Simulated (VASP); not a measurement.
Method: PBE GGA, VASP's PBE PAW potentials (set 64) (plane waves; VASP 6.6.1).

VASP ran on this input.

### INCAR
```
# general
SYSTEM  = MoSe2
PREC    = Accurate
ENCUT   = 480
LREAL   = .False.   # projection in real space or not
LASPH   = .True.

# electronic loop
EDIFF   = 1E-6   # SCF stop (eV)
NELM    = 100   # most electronic steps
ALGO    = Normal
LMAXMIX = 4   # l cut-off of mixed one-centre charges

# smearing
ISMEAR  = 0   # Gaussian
SIGMA   = 0.05

# functional
GGA     = PE   # PBE

# ions
IBRION  = 2
NSW     = 60   # most ionic steps
ISIF    = 3
EDIFFG  = -0.02

# output
LWAVE   = .False.
LCHARG  = .False.
```

### POSCAR
```
MoSe2
1.0
  3.3252463782   0.0000000000   0.0000000000
 -1.6626231891   2.8797482718   0.0000000000
  0.0000000000   0.0000000000  14.0569565245
Mo Se
2 4
Cartesian
  1.6626248517   0.9599151307  10.5427173934
 -0.0000016626   1.9198331411   3.5142391311
  1.6626248517   0.9599151307   5.1844404987
 -0.0000016626   1.9198331411  12.2129187610
 -0.0000016626   1.9198331411   8.8725160258
  1.6626248517   0.9599151307   1.8440377635
```

**KPOINTS**
```
Automatic mesh
0
Gamma
7 7 2
0 0 0
```

POTCAR, in this order: Mo_sv Se (PBE.64 set). Program: vasp_std.

What VASP printed:

File OSZICAR:
```
...
DAV:   2    -0.399750008243E+02    0.33393E-03   -0.41684E-03  1150   0.365E-01    0.851E-02
DAV:   3    -0.399748550263E+02    0.14580E-03   -0.76841E-04  1126   0.120E-01    0.269E-02
DAV:   4    -0.399748365041E+02    0.18522E-04   -0.12263E-04  1036   0.607E-02    0.170E-02
DAV:   5    -0.399748364062E+02    0.97915E-07   -0.47897E-06  1127   0.101E-02
   7 F= -.39974836E+02 E0= -.39974836E+02  d E =-.203929E-03
       N       E                     dE             d eps       ncg     rms          rms(c)
DAV:   1    -0.399799110847E+02   -0.50746E-02   -0.17452E-01  1020   0.265E+00    0.456E-01
DAV:   2    -0.399769162975E+02    0.29948E-02   -0.38910E-02  1142   0.111E+00    0.256E-01
DAV:   3    -0.399755778244E+02    0.13385E-02   -0.71287E-03  1127   0.364E-01    0.790E-02
DAV:   4    -0.399754195386E+02    0.15829E-03   -0.10788E-03  1015   0.180E-01    0.497E-02
DAV:   5    -0.399754241681E+02   -0.46295E-05   -0.43864E-05  1358   0.299E-02    0.301E-02
DAV:   6    -0.399754196900E+02    0.44781E-05   -0.23759E-05  1174   0.204E-02    0.399E-03
DAV:   7    -0.399754196472E+02    0.42750E-07   -0.24233E-06   760   0.912E-03
   8 F= -.39975420E+02 E0= -.39975420E+02  d E =-.787170E-03
       N       E                     dE             d eps       ncg     rms          rms(c)
DAV:   1    -0.399943011328E+02   -0.18881E-01   -0.69435E-01  1020   0.528E+00    0.910E-01
DAV:   2    -0.399824761787E+02    0.11825E-01   -0.15630E-01  1142   0.222E+00    0.514E-01
DAV:   3    -0.399770798218E+02    0.53964E-02   -0.28509E-02  1111   0.730E-01    0.158E-01
DAV:   4    -0.399764577270E+02    0.62209E-03   -0.42505E-03  1007   0.354E-01    0.973E-02
DAV:   5    -0.399764817615E+02   -0.24035E-04   -0.18377E-04  1336   0.607E-02    0.612E-02
DAV:   6    -0.399764673346E+02    0.14427E-04   -0.96684E-05  1302   0.417E-02    0.793E-03
DAV:   7    -0.399764672403E+02    0.94252E-07   -0.10137E-05  1046   0.173E-02    0.337E-03
DAV:   8    -0.399764680129E+02   -0.77262E-06   -0.72541E-07   736   0.566E-03
   9 F= -.39976468E+02 E0= -.39976468E+02  d E =-.183554E-02
       N       E                     dE             d eps       ncg     rms          rms(c)
DAV:   1    -0.400489358473E+02   -0.72469E-01   -0.27569E+00  1020   0.105E+01    0.182E+00
DAV:   2    -0.400024663505E+02    0.46469E-01   -0.63226E-01  1142   0.446E+00    0.103E+00
DAV:   3    -0.399805201531E+02    0.21946E-01   -0.11144E-01  1111   0.146E+00    0.312E-01
DAV:   4    -0.399780381514E+02    0.24820E-02   -0.16811E-02   999   0.694E-01    0.189E-01
DAV:   5    -0.399781471245E+02   -0.10897E-03   -0.76143E-04  1312   0.123E-01    0.125E-01
DAV:   6    -0.399780967358E+02    0.50389E-04   -0.39128E-04  1310   0.857E-02    0.157E-02
DAV:   7    -0.399780976223E+02   -0.88656E-06   -0.39601E-05  1160   0.330E-02    0.692E-03
DAV:   8    -0.399781003378E+02   -0.27155E-05   -0.25504E-06   978   0.857E-03    0.260E-03
DAV:   9    -0.399781003748E+02   -0.36947E-07   -0.95058E-07   757   0.483E-03
  10 F= -.39978100E+02 E0= -.39978100E+02  d E =-.346790E-02
       N       E                     dE             d eps       ncg     rms          rms(c)
DAV:   1    -0.402584642193E+02   -0.28036E+00   -0.10866E+01  1013   0.209E+01    0.362E+00
DAV:   2    -0.400796013511E+02    0.17886E+00   -0.25855E+00  1158   0.900E+00    0.209E+00
DAV:   3    -0.399892527945E+02    0.90349E-01   -0.43954E-01  1103   0.293E+00    0.618E-01
DAV:   4    -0.399794031410E+02    0.98497E-02   -0.65667E-02   999   0.133E+00    0.359E-01
DAV:   5    -0.399797919338E+02   -0.38879E-03   -0.30451E-03  1349   0.253E-01    0.249E-01
DAV:   6    -0.399796403442E+02    0.15159E-03   -0.13864E-03  1347   0.168E-01    0.350E-02
DAV:   7    -0.399796539055E+02   -0.13561E-04   -0.13923E-04  1125   0.571E-02    0.146E-02
DAV:   8    -0.399796658097E+02   -0.11904E-04   -0.10254E-05  1018   0.158E-02    0.507E-03
DAV:   9    -0.399796667042E+02   -0.89451E-06   -0.69619E-06  1125   0.113E-02
  11 F= -.39979667E+02 E0= -.39979667E+02  d E =-.503423E-02
       N       E                     dE             d eps       ncg     rms          rms(c)
DAV:   1    -0.399971895511E+02   -0.17524E-01   -0.69010E-01  1020   0.523E+00    0.899E-01
DAV:   2    -0.399854154745E+02    0.11774E-01   -0.15040E-01  1142   0.218E+00    0.504E-01
DAV:   3    -0.399803382932E+02    0.50772E-02   -0.25897E-02  1127   0.708E-01    0.156E-01
DAV:   4    -0.399797100833E+02    0.62821E-03   -0.41317E-03  1006   0.347E-01    0.983E-02
DAV:   5    -0.399797326151E+02   -0.22532E-04   -0.18490E-04  1352   0.599E-02    0.609E-02
DAV:   6    -0.399797181662E+02    0.14449E-04   -0.10293E-04  1295   0.429E-02    0.786E-03
DAV:   7    -0.399797183436E+02   -0.17742E-06   -0.10246E-05  1039   0.173E-02    0.346E-03
DAV:   8    -0.399797193524E+02   -0.10088E-05   -0.88941E-07   758   0.612E-03    0.109E-03
DAV:   9    -0.399797193253E+02    0.27136E-07   -0.18323E-07   580   0.276E-03
  12 F= -.39979719E+02 E0= -.39979719E+02  d E =-.508685E-02
       N       E                     dE             d eps       ncg     rms          rms(c)
DAV:   1    -0.400054576981E+02   -0.25738E-01   -0.79609E-01  1037   0.591E+00    0.110E+00
DAV:   2    -0.399889032472E+02    0.16554E-01   -0.21777E-01  1119   0.256E+00    0.606E-01
DAV:   3    -0.399810370102E+02    0.78662E-02   -0.40538E-02  1127   0.891E-01    0.180E-01
DAV:   4    -0.399800294708E+02    0.10075E-02   -0.61084E-03  1021   0.417E-01    0.883E-02
DAV:   5    -0.399800558284E+02   -0.26358E-04   -0.31443E-04  1301   0.774E-02    0.663E-02
DAV:   6    -0.399800409047E+02    0.14924E-04   -0.96651E-05  1317   0.469E-02    0.111E-02
DAV:   7    -0.399800399154E+02    0.98923E-06   -0.18070E-05  1101   0.203E-02    0.387E-03
DAV:   8    -0.399800416062E+02   -0.16908E-05   -0.19629E-06   867   0.693E-03    0.239E-03
DAV:   9    -0.399800416372E+02   -0.31007E-07   -0.66744E-07   637   0.428E-03
  13 F= -.39980042E+02 E0= -.39980042E+02  d E =-.322312E-03
       N       E                     dE             d eps       ncg     rms          rms(c)
DAV:   1    -0.399805839922E+02   -0.54239E-03   -0.16992E-02  1044   0.863E-01    0.160E-01
DAV:   2    -0.399802294053E+02    0.35459E-03   -0.44353E-03  1127   0.368E-01    0.873E-02
DAV:   3    -0.399800666831E+02    0.16272E-03   -0.86703E-04  1127   0.129E-01    0.267E-02
DAV:   4    -0.399800440447E+02    0.22638E-04   -0.13196E-04  1043   0.621E-02    0.134E-02
DAV:   5    -0.399800438412E+02    0.20351E-06   -0.63307E-06  1079   0.111E-02
  14 F= -.39980044E+02 E0= -.39980044E+02  d E =-.324516E-03
       N       E                     dE             d eps       ncg     rms          rms(c)
DAV:   1    -0.399801874371E+02   -0.14339E-03   -0.46054E-03  1043   0.448E-01    0.841E-02
DAV:   2    -0.399800903415E+02    0.97096E-04   -0.11980E-03  1135   0.192E-01    0.452E-02
DAV:   3    -0.399800478076E+02    0.42534E-04   -0.24135E-04  1133   0.675E-02    0.137E-02
DAV:   4    -0.399800427458E+02    0.50619E-05   -0.34687E-05  1030   0.319E-02    0.690E-03
DAV:   5    -0.399800433118E+02   -0.56602E-06   -0.14826E-06   756   0.585E-03
  15 F= -.39980043E+02 E0= -.39980043E+02  d E =-.323987E-03
       N       E                     dE             d eps       ncg     rms          rms(c)
DAV:   1    -0.399822138346E+02   -0.21711E-02   -0.11414E-01   992   0.205E+00    0.279E-01
DAV:   2    -0.399807327855E+02    0.14810E-02   -0.11319E-02  1199   0.573E-01    0.164E-01
DAV:   3    -0.399803319700E+02    0.40082E-03   -0.18543E-03  1109   0.213E-01    0.615E-02
DAV:   4    -0.399801980453E+02    0.13392E-03   -0.54997E-04  1145   0.117E-01    0.305E-02
DAV:   5    -0.399801932265E+02    0.48188E-05   -0.43920E-05  1107   0.289E-02    0.985E-03
DAV:   6    -0.399801929628E+02    0.26371E-06   -0.42185E-06  1017   0.101E-02
  16 F= -.39980193E+02 E0= -.39980193E+02  d E =-.149651E-03
```

File OUTCAR:
```
------------------------ aborting loop because EDIFF is reached ----------------------------------------
  FORCE on cell =-STRESS in cart. coord.  units (eV):
  Direction    XX          YY          ZZ          XY          YZ          ZX
  --------------------------------------------------------------------------------------
  Total       -0.0296557     -0.0296557     -0.0063294      0.0000000     -0.0000000      0.0000000
  in kB       -0.3373510     -0.3373511     -0.0720005      0.0000000     -0.0000000      0.0000000
  external PRESSURE =      -0.2489009 kB  Pullay stress =       0.0000000 kB
  volume of cell :      140.84
      direct lattice vectors                 reciprocal lattice vectors
     3.322922437 -0.000000000 -0.000000000     0.300939916  0.173747716 -0.000000000
    -1.661461218  2.877735678  0.000000000     0.000000000  0.347495431 -0.000000000
    -0.000000000  0.000000000 14.728753855     0.000000000 -0.000000000  0.067894406
  FREE ENERGIE OF THE ION-ELECTRON SYSTEM (eV)
  ---------------------------------------------------
  free  energy   TOTEN  =       -39.9801929628 eV

  energy  without entropy=      -39.9801929628  energy(sigma->0) =      -39.98019296

 reached required accuracy - stopping structural energy minimisation
```
(Selected blocks of OUTCAR.)

### CONTCAR
```
MoSe2
   1.00000000000000
     3.3229224367564116   -0.0000000000000001   -0.0000000000000000
    -1.6614612183782058    2.8777356784871944    0.0000000000000000
    -0.0000000000000000    0.0000000000000000   14.7287538546041237
  Mo              Se
     2     4
Direct
     0.6666669999999968    0.3333330000000032    0.7500000000000000
     0.3333330000000032    0.6666669999999968    0.2500000000000000
     0.6666669999999968    0.3333330000000032    0.3634014027297817
     0.3333330000000032    0.6666669999999968    0.8634014027297815
     0.3333330000000032    0.6666669999999968    0.6365985972702185
     0.6666669999999968    0.3333330000000032    0.1365985972702183
```

Energy and stress use the plane-wave basis of the starting cell. Without a dispersion term in the relaxation, distances and binding between the weakly bound layers, chains or molecules are unreliable, and so is what depends on them.

The compound is MoSe2 in the 2H layered structure. This run relaxes it. Symmetry was kept, so distortions that lower it aren't found. The start is the result of an earlier pass.
